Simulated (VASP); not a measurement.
Input of a VASP 6.6.1 run:

The input INCAR:

```
PREC = Accurate
ENCUT = 520
EDIFF = 1E-6
ISMEAR = 0
SIGMA = 0.1
LREAL = False
LASPH = True
NELM = 100
ALGO = Fast
ISIF = 2
LWAVE = False
LCHARG = False
GGA = PE
NBANDS = 45
```

KPOINTS

```
Automatic mesh
0
Gamma
  4 4 4
```

File POSCAR:

```
CuSnAu
1.0
    4.1203083051      0.0000000000      0.0000000000
    0.0000000000      4.1203083051      0.0000000000
    0.0000000000      0.0000000000      6.6050813455
Cu Sn Au
2 2 2
Direct
    0.5000000000      0.0000000000      0.6453000000
    0.0000000000      0.5000000000      0.3547000000
    0.0000000000      0.0000000000      0.0000000000
    0.5000000000      0.5000000000      0.0000000000
    0.5000000000      0.0000000000      0.1996000000
    0.0000000000      0.5000000000      0.8004000000
```

Potentials or basis: VASP PAW PBE potentials, release 64 (Cu, Sn_d, Au).

Run with:

```bash
$ cat potpaw_PBE.64/Cu/POTCAR potpaw_PBE.64/Sn_d/POTCAR potpaw_PBE.64/Au/POTCAR > POTCAR
$ mpirun -np 1 vasp_std > vasp.out
```

Question: Estimate the largest force.

Answer: 7.831 eV/Å.

Question: Estimate the pressure.

Answer: 33.6 GPa.

Question: Estimate the band gap on the k mesh.

Answer: None (metal or under the smearing width).

Stress tensor (GPa, compression positive):
```
39.84  0.00  0.00
 0.00 39.84  0.00
 0.00  0.00 21.01
```

Caveat: the k mesh is coarse (spacing up to 0.38 Å⁻¹), so the values aren't converged; the pressure on the cell as given is tens of GPa; forces of over 1 eV/Å show positions far from the minimum, so gaps and moduli don't describe the material at rest. Spin-orbit coupling is left out, which matters for the levels of Au.

Timing: the PBE single point behind this (6 atoms in its input) took 2 min (wall time) on one MPI rank of Intel Xeon Platinum 8259CL (Skylake/Cascade Lake). The host was shared, so the time is rough.
